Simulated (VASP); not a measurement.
# Rb3N (Pm-3m) in VASP: single point with LDA

Aim: the single point of Rb3N with LDA.

All numbers are computed with VASP 6.6.1; they aren't measurements. Logs are shortened: lines on timing, memory, paths and dates and some standing lists are left out, and cuts for length are marked.

## 1. Starting point

Symmetry: Pm-3m, No. 221, cubic system. The conventional cell has a = 5.364 Å, b = 5.364 Å, c = 5.364 Å, α = 90.00°, β = 90.00°, γ = 90.00°. Around N (site symmetry m-3m) lie 6 Rb at 2.68 Å. Rb (site symmetry 4/mmm) has 2 N at 2.68 Å as nearest neighbours.

The cell was built by a generator and needn't be a form met in nature.

## 2. Single point, LDA

Input file INCAR:

```
SYSTEM = Rb3N
  ALGO = Normal
  EDIFF = 1E-6
  ENCUT = 520
  ISIF = 2
  ISMEAR = 0
  LASPH = .True.
  LCHARG = .True.
  LELF = .True.
  LREAL = .False.
  LVHAR = .True.
  LWAVE = .False.
  NBANDS = 24
  NELM = 100
  PREC = Accurate
  SIGMA = 0.1
```

Input file KPOINTS:

```
k-points
0
Gamma
  4 4 4
  0 0 0
```

Input file POSCAR:

```
Rb3N
1.0
    5.3640000000      0.0000000000      0.0000000000
    0.0000000000      5.3640000000      0.0000000000
    0.0000000000      0.0000000000      5.3640000000
N Rb
1 3
Direct
    0.0000000000      0.0000000000      0.0000000000
    0.5000000000      0.0000000000      0.0000000000
    0.0000000000      0.5000000000      0.0000000000
    0.0000000000      0.0000000000      0.5000000000
```

Potentials or basis: VASP PAW LDA potentials, release 64 (N, Rb_sv).

The run is started by

```
$ cat potpaw_LDA.64/N/POTCAR potpaw_LDA.64/Rb_sv/POTCAR > POTCAR
$ mpirun -np 1 vasp_std > vasp.out
```

OUTCAR:

```text
SYSTEM = Rb3N
   EDIFF = 1E-6
   ENCUT = 520
   ISIF = 2
   ISMEAR = 0
   LASPH = .True.
   LREAL = .False.
   NELM = 100
   PREC = Accurate

 ion  position               nearest neighbor table
   1  0.000  0.000  0.000-   2 2.68   3 2.68   4 2.68   4 2.68   3 2.68   2 2.68
   2  0.500  0.000  0.000-   1 2.68   1 2.68   4 3.79   4 3.79   3 3.79   3 3.79   3 3.79   4 3.79
                             4 3.79   3 3.79
   3  0.000  0.500  0.000-   1 2.68   1 2.68   4 3.79   4 3.79   2 3.79   2 3.79   4 3.79   4 3.79
                             2 3.79   2 3.79
   4  0.000  0.000  0.500-   1 2.68   1 2.68   3 3.79   2 3.79   2 3.79   3 3.79   3 3.79   3 3.79
                             2 3.79   2 3.79

  LATTYP: Found a simple cubic cell.
 ALAT       =     5.3640000000

  Lattice vectors:

 A1 = (   5.3640000000,   0.0000000000,   0.0000000000)
 A2 = (   0.0000000000,   5.3640000000,   0.0000000000)
 A3 = (   0.0000000000,   0.0000000000,   5.3640000000)

Analysis of symmetry for initial positions (statically):
=====================================================================
 Subroutine PRICEL returns:
 Original cell was already a primitive cell.

 Routine SETGRP: Setting up the symmetry group for a
 simple cubic supercell.

 Subroutine GETGRP returns: Found 48 space group operations
 (whereof 48 operations were pure point group operations)
 out of a pool of 48 trial point group operations.

The static configuration has the point symmetry O_h .

Analysis of symmetry for dynamics (positions and initial velocities):
=====================================================================
 Subroutine PRICEL returns:
 Original cell was already a primitive cell.

 Routine SETGRP: Setting up the symmetry group for a
 simple cubic supercell.

 Subroutine GETGRP returns: Found 48 space group operations
 (whereof 48 operations were pure point group operations)
 out of a pool of 48 trial point group operations.

The dynamic configuration has the point symmetry O_h .

 Subroutine INISYM returns: Found 48 space group operations
 (whereof 48 operations are pure point group operations),
 and found     1 'primitive' translations

----------------------------------------------------------------------------------------

                                     Primitive cell

  volume of cell :     154.3357

  direct lattice vectors                    reciprocal lattice vectors
     5.364000000  0.000000000  0.000000000     0.186428039  0.000000000  0.000000000
     0.000000000  5.364000000  0.000000000     0.000000000  0.186428039  0.000000000
     0.000000000  0.000000000  5.364000000     0.000000000  0.000000000  0.186428039

  length of vectors
     5.364000000  5.364000000  5.364000000     0.186428039  0.186428039  0.186428039

  position of ions in fractional coordinates (direct lattice)
     0.000000000  0.000000000  0.000000000
     0.500000000  0.000000000  0.000000000
     0.000000000  0.500000000  0.000000000
     0.000000000  0.000000000  0.500000000

  ion indices of the primitive-cell ions
   primitive index   ion index
                 1           1
                 2           2
                 3           3
                 4           4

----------------------------------------------------------------------------------------

 KPOINTS: k-points

Automatic generation of k-mesh.
 Grid dimensions read from file:
 generate k-points for:    4    4    4

 Generating k-lattice:

  Cartesian coordinates                     Fractional coordinates (reciprocal lattice)
     0.046607010  0.000000000  0.000000000     0.250000000  0.000000000  0.000000000
     0.000000000  0.046607010  0.000000000     0.000000000  0.250000000  0.000000000
     0.000000000  0.000000000  0.046607010     0.000000000  0.000000000  0.250000000

  Length of vectors
     0.046607010  0.046607010  0.046607010

  Shift w.r.t. Gamma in fractional coordinates (k-lattice)
     0.000000000  0.000000000  0.000000000

 Subroutine IBZKPT returns following result:
 ===========================================

 Found     10 irreducible k-points:

 Following reciprocal coordinates:
            Coordinates               Weight
  0.000000  0.000000  0.000000      1.000000
  0.250000  0.000000  0.000000      6.000000
  0.500000  0.000000  0.000000      3.000000
  0.250000  0.250000  0.000000     12.000000
  0.500000  0.250000  0.000000     12.000000
  0.500000  0.500000  0.000000      3.000000
  0.250000  0.250000  0.250000      8.000000
  0.500000  0.250000  0.250000     12.000000
  0.500000  0.500000  0.250000      6.000000
  0.500000  0.500000  0.500000      1.000000
   k-points           NKPTS =     10   k-points in BZ     NKDIM =     10   number of bands    NBANDS=     24
   number of dos      NEDOS =    301   number of ions     NIONS =      4
   total plane-waves  NPLWV =  64000
   dimension x,y,z NGX =    40 NGY =   40 NGZ =   40
   dimension x,y,z NGXF=    80 NGYF=   80 NGZF=   80
   ions per type =               1   3
   NGX,Y,Z   is equivalent  to a cutoff of  12.40, 12.40, 12.40 a.u.
   NGXF,Y,Z  is equivalent  to a cutoff of  24.79, 24.79, 24.79 a.u.
 SYSTEM =  Rb3N
   PREC   = accura    normal or accurate (medium, high low for compatibility)
   ISTART =      0    job   : 0-new  1-cont  2-samecut
   ICHARG =      2    charge: 1-file 2-atom 10-const
   ISPIN  =      1    spin polarized calculation?
   LNONCOLLINEAR =      F non collinear calculations
   LSORBIT =      F    spin-orbit coupling
   LASPH  =      T    aspherical Exc in radial PAW
   ENCUT  =  520.0 eV  38.22 Ry    6.18 a.u.   9.97  9.97  9.97*2*pi/ulx,y,z
   NELM   =    100;   NELMIN=  2; NELMDL= -5     # of ELM steps
   EDIFF  = 0.1E-05   stopping-criterion for ELM
   LREAL  =      F    real-space projection
   EDIFFG = 0.1E-04   stopping-criterion for IOM
   NSW    =      0    number of steps for IOM
   IBRION =     -1    ionic relax: 0-MD 1-quasi-New 2-CG
   NFREE  =      0    steps in history (QN), initial steepest desc. (CG)
   ISIF   =      2    stress and relaxation
   ISYM   =      2    0-nonsym 1-usesym 2-fastsym
   POTIM  = 0.5000    time-step for ionic-motion
   TEBEG  =    0.0;   TEEND  =   0.0 temperature during run
   PSTRESS=    0.0 pullay stress
   NELECT =      32.0000    total number of electrons
   NUPDOWN=      -1.0000    fix difference up-down
   EMIN   =  10.00;   EMAX   =-10.00  energy-range for DOS
   EFERMI =   0.00;   METHOD = LEGACY
   ISMEAR =     0;   SIGMA  =   0.10  broadening in eV -4-tet -1-fermi 0-gaus
   EFERMI_NEDOS =   21; number of points for ismear=-14 and -15
   IALGO  =     38    algorithm
   IMIX   =      4    mixing-type and parameters
     AMIX     =   0.40;   BMIX     =  1.00
     AMIX_MAG =   1.60;   BMIX_MAG =  1.00
  volume/ion in A,a.u.               =      38.58       260.38
  Fermi-wavevector in a.u.,A,eV,Ry     =   0.968953  1.831056 12.774101  0.938870
  Thomas-Fermi vector in A             =   2.098965
   LORBIT       =      0    0 simple, 1 ext, 2 COOP (PROOUT), +10 PAW based schemes
   GGA     = CA    functional components
   LHFCALC =     F    Hartree Fock is set to
   AEXX    =    0.0000 exact exchange contribution
   IVDW    =     0    specifies the selected vdW correction
   LEPSILON=     F    determine dielectric tensor
   LRPA    =     F    only Hartree local field effects (RPA)
 non-spin polarized calculation
 Gauss-broadening in eV      SIGMA  =   0.10
  energy-cutoff  :      520.00
  volume of cell :      154.34
 maximum number of plane-waves:      4224
 NGX is ok and might be reduce to    40
   NGX = 19   NGY = 19   NGZ = 19

 number of electron      32.0000002 magnetization

 Free energy of the ion-electron system (eV)
  ---------------------------------------------------
  ext. energy  EPLUGINS =         0.00000000
  ---------------------------------------------------
  free energy    TOTEN  =       -10.03570455 eV

  energy without entropy =      -10.00339372  energy(sigma->0) =      -10.01954914

 E-fermi :   1.0654     XC(G=0):  -7.4623

 val. band max:        0.9970614956   @ k =   0.5000   0.2500   0.0000
 cond. band min:       1.0712007876   @ k =   0.5000   0.0000   0.0000
 fundamental gap:      0.0741392921
 Fermi energy:         1.0653757498

 k-point     1 :       0.0000    0.0000    0.0000
  band No.  band energies     occupation
      1     -26.5835      2.00000
      2     -26.4163      2.00000
      3     -26.4163      2.00000
      4     -11.2258      2.00000
      5     -11.2258      2.00000
      6     -11.2258      2.00000
[... 16 lines left out ...]
     23       5.8323      0.00000
     24       5.8323      0.00000

 k-point     2 :       0.2500    0.0000    0.0000
  band No.  band energies     occupation
      1     -26.5621      2.00000
      2     -26.4371      2.00000
      3     -26.4160      2.00000
      4     -11.4147      2.00000
      5     -11.1572      2.00000
      6     -11.1572      2.00000
[... 16 lines left out ...]
     23       5.3230      0.00000
     24       6.0098      0.00000

 k-point     3 :       0.5000    0.0000    0.0000
  band No.  band energies     occupation
      1     -26.5280      2.00000
      2     -26.4707      2.00000
      3     -26.4156      2.00000
      4     -11.6101      2.00000
      5     -11.0555      2.00000
      6     -11.0555      2.00000
[... 16 lines left out ...]
     23       5.5573      0.00000
     24       6.0517      0.00000
[... 136 lines left out ...]
 k-point     9 :       0.5000    0.5000    0.2500
  band No.  band energies     occupation
      1     -26.4703      2.00000
      2     -26.4695      2.00000
      3     -26.4695      2.00000
      4     -12.4479      2.00000
      5     -11.2514      2.00000
      6     -11.1388      2.00000
[... 16 lines left out ...]
     23       5.0854      0.00000
     24       5.8095      0.00000

 k-point    10 :       0.5000    0.5000    0.5000
  band No.  band energies     occupation
      1     -26.4690      2.00000
      2     -26.4690      2.00000
      3     -26.4690      2.00000
      4     -12.6428      2.00000
      5     -11.2480      2.00000
      6     -11.2480      2.00000
[... 16 lines left out ...]
     23       4.2293      0.00000
     24       5.9744      0.00000

------------------------ aborting loop because EDIFF is reached ----------------------------------------

  FORCE on cell =-STRESS in cart. coord.  units (eV):
  Direction    XX          YY          ZZ          XY          YZ          ZX
  --------------------------------------------------------------------------------------
  -------------------------------------------------------------------------------------
  Total        2.3758769      2.3758769      2.3758769     -0.0000000      0.0000000     -0.0000000
  in kB       24.6642665     24.6642665     24.6642665     -0.0000000      0.0000000     -0.0000000
  external PRESSURE =      24.6642665 kB  Pullay stress =       0.0000000 kB

 VOLUME and BASIS-vectors are now :
 -----------------------------------------------------------------------------
  energy-cutoff  :      520.00
  volume of cell :      154.34
      direct lattice vectors                 reciprocal lattice vectors
     5.364000000  0.000000000  0.000000000     0.186428039  0.000000000  0.000000000
     0.000000000  5.364000000  0.000000000     0.000000000  0.186428039  0.000000000
     0.000000000  0.000000000  5.364000000     0.000000000  0.000000000  0.186428039

 POSITION                                       TOTAL-FORCE (eV/Angst)
 -----------------------------------------------------------------------------------
      0.00000      0.00000      0.00000         0.000000      0.000000      0.000000
      2.68200      0.00000      0.00000         0.000000      0.000000      0.000000
      0.00000      2.68200      0.00000         0.000000      0.000000      0.000000
      0.00000      0.00000      2.68200         0.000000      0.000000      0.000000
 -----------------------------------------------------------------------------------
    total drift:                                0.000000      0.000000     -0.000000

  FREE ENERGIE OF THE ION-ELECTRON SYSTEM (eV)
  ---------------------------------------------------
  free  energy   TOTEN  =       -10.0357045544 eV

  energy  without entropy=      -10.0033937183  energy(sigma->0) =      -10.01954914
```

Wall time 26 s (1 thread of Intel Xeon 6975P-C (Granite Rapids), shared host); peak memory 0.2 GiB.

Results:

```
Free energy            : -10.0357 eV
Pressure               : 2.5 GPa
Band gap on the k mesh : none (metal or under the smearing width)
```
